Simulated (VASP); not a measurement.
Computed with r2SCAN meta-GGA, VASP's PBE PAW potentials (set 64) (plane waves; VASP).

A VASP calculation is set up with these files.

### POSCAR
```
H2S
1
   -0.0000000000     2.2802035180     2.2802035180
    2.2802035180     0.0000000000     2.2802035180
    2.2802035180     2.2802035180     0.0000000000
H S
2 1
Direct
  0.2500000000   0.2500000000   0.2500000000
  0.7500000000   0.7500000000   0.7500000000
  0.0000000000   1.0000000000   1.0000000000
```

INCAR:
```
EDIFF  =  1E-7   # SCF stop (eV)
METAGGA  =  R2SCAN
LMIXTAU  =  T
NELM  =  100   # most electronic steps
LREAL  =  F
LCHARG  =  F
NEDOS  =  601
ISMEAR  =  -5   # tetrahedra, Bloechl
ENCUT  =  400
PREC  =  Accurate
ALGO  =  Normal   # blocked Davidson
LWAVE  =  F
LASPH  =  T   # aspherical one-centre terms
ISIF  =  2   # forces and stress, cell fixed
SYSTEM  =  H2S
LORBIT  =  11   # lm-projected
```

### KPOINTS
```
kpoints
0
G
 13 13 13
0 0 0
```

KPOINTS_OPT:
```
k-points along high-symmetry lines
10
Line-mode
Reciprocal
  0.000000   0.000000   0.000000 ! GAMMA
  0.500000   0.000000   0.500000 ! X

  0.500000   0.000000   0.500000 ! X
  0.625000   0.250000   0.625000 ! U

  0.375000   0.375000   0.750000 ! K
  0.000000   0.000000   0.000000 ! GAMMA

  0.000000   0.000000   0.000000 ! GAMMA
  0.500000   0.500000   0.500000 ! L

  0.500000   0.500000   0.500000 ! L
  0.500000   0.250000   0.750000 ! W

  0.500000   0.250000   0.750000 ! W
  0.500000   0.000000   0.500000 ! X
```

POTCAR, in this order: H S (PBE.64 set). Program: vasp_std.

What VASP printed:

OSZICAR:
```
       N       E                     dE             d eps       ncg     rms          rms(c)
DAV:   1     0.133560518948E+01    0.13356E+01   -0.33970E+03  1360   0.700E+02
DAV:   2    -0.140277858101E+02   -0.15363E+02   -0.15113E+02  2056   0.864E+01
DAV:   3    -0.142922565477E+02   -0.26447E+00   -0.26498E+00  1552   0.135E+01
DAV:   4    -0.142930918274E+02   -0.83528E-03   -0.85612E-03  2256   0.768E-01
DAV:   5    -0.142930921752E+02   -0.34787E-06   -0.34372E-06  1584   0.129E-02    0.803E+00
DAV:   6    -0.120834029482E+02    0.22097E+01   -0.37713E-01  1568   0.541E+00    0.541E+00
DAV:   7    -0.137530227758E+02   -0.16696E+01   -0.46162E-01  1528   0.588E+00    0.128E+00
DAV:   8    -0.122624620971E+02    0.14906E+01   -0.31902E-01  1560   0.546E+00    0.430E-01
DAV:   9    -0.122576817928E+02    0.47803E-02   -0.13697E-02  1408   0.122E+00    0.221E-01
DAV:  10    -0.122679682272E+02   -0.10286E-01   -0.11510E-02  1384   0.115E+00    0.223E-01
DAV:  11    -0.122699909658E+02   -0.20227E-02   -0.41383E-03  1424   0.691E-01    0.127E-01
DAV:  12    -0.122704515652E+02   -0.46060E-03   -0.30998E-04  1712   0.190E-01    0.444E-02
DAV:  13    -0.122704292107E+02    0.22355E-04   -0.17296E-05  1904   0.410E-02    0.222E-02
DAV:  14    -0.122704329589E+02   -0.37482E-05   -0.47275E-07  1616   0.793E-03    0.184E-02
DAV:  15    -0.122704370535E+02   -0.40946E-05   -0.16115E-06  1512   0.133E-02    0.717E-03
DAV:  16    -0.122704186295E+02    0.18424E-04   -0.12932E-06  1480   0.914E-03    0.283E-03
DAV:  17    -0.122704177440E+02    0.88550E-06   -0.67699E-08   848   0.227E-03    0.270E-03
DAV:  18    -0.122704184181E+02   -0.67413E-06   -0.13907E-07   744   0.120E-03    0.244E-03
DAV:  19    -0.122704177890E+02    0.62915E-06   -0.11463E-07   816   0.202E-03    0.469E-04
DAV:  20    -0.122704172754E+02    0.51354E-06   -0.69866E-08   760   0.957E-04    0.300E-04
DAV:  21    -0.122704169183E+02    0.35718E-06   -0.14410E-09   752   0.386E-04    0.242E-04
DAV:  22    -0.122704167018E+02    0.21646E-06   -0.75055E-10   744   0.231E-04    0.871E-05
DAV:  23    -0.122704165139E+02    0.18792E-06   -0.20721E-10   712   0.150E-04    0.345E-05
DAV:  24    -0.122704165754E+02   -0.61555E-07   -0.27871E-11   720   0.701E-05
   1 F= -.12270417E+02 E0= -.12270417E+02  d E =0.000000E+00
       N       E                     dE             ncg
```

### OUTCAR
```
------------------------ aborting loop because EDIFF is reached ----------------------------------------
  FORCE on cell =-STRESS in cart. coord.  units (eV):
  Direction    XX          YY          ZZ          XY          YZ          ZX
  --------------------------------------------------------------------------------------
  Total        0.1003918      0.1003918      0.1003918     -0.0000000      0.0000000      0.0000000
  in kB        6.7835664      6.7835664      6.7835664     -0.0000000      0.0000000      0.0000000
  external PRESSURE =       6.7835664 kB  Pullay stress =       0.0000000 kB
  volume of cell :       23.71
      direct lattice vectors                 reciprocal lattice vectors
     0.000000000  2.280203518  2.280203518    -0.219278672  0.219278672  0.219278672
     2.280203518  0.000000000  2.280203518     0.219278672 -0.219278672  0.219278672
     2.280203518  2.280203518  0.000000000     0.219278672  0.219278672 -0.219278672
 POSITION                                       TOTAL-FORCE (eV/Angst)
 -----------------------------------------------------------------------------------
      1.14010      1.14010      1.14010        -0.000000     -0.000000      0.000000
      3.42031      3.42031      3.42031         0.000000      0.000000     -0.000000
      0.00000      0.00000      0.00000        -0.000000     -0.000000     -0.000000
 -----------------------------------------------------------------------------------
    total drift:                               -0.000000     -0.000000     -0.000000
  FREE ENERGIE OF THE ION-ELECTRON SYSTEM (eV)
  ---------------------------------------------------
  free  energy   TOTEN  =       -12.2704165754 eV

  energy  without entropy=      -12.2704165754  energy(sigma->0) =      -12.27041658

 total charge

# of ion       s       p       d       tot
------------------------------------------
    1        0.375   0.023   0.000   0.399
    2        0.375   0.023   0.000   0.399
    3        1.377   2.257   0.000   3.634
--------------------------------------------------
tot          2.128   2.303   0.000   4.431
```
(Selected blocks of OUTCAR.)

For a metal the tetrahedron method with Blöchl corrections gives inexact stress and forces.

The structure comes from a measured H2S entry (Fm-3m) of the Crystallography Open Database, whose conditions weren't checked. It was relaxed first, which changed the volume by -51 %. With H on the tetrahedral sites of an fcc sulfur lattice, the cell holds no H2S molecules: it is a hypothetical metallic antifluorite structure, not the molecular solid that H2S forms at ambient pressure, which is an insulator.
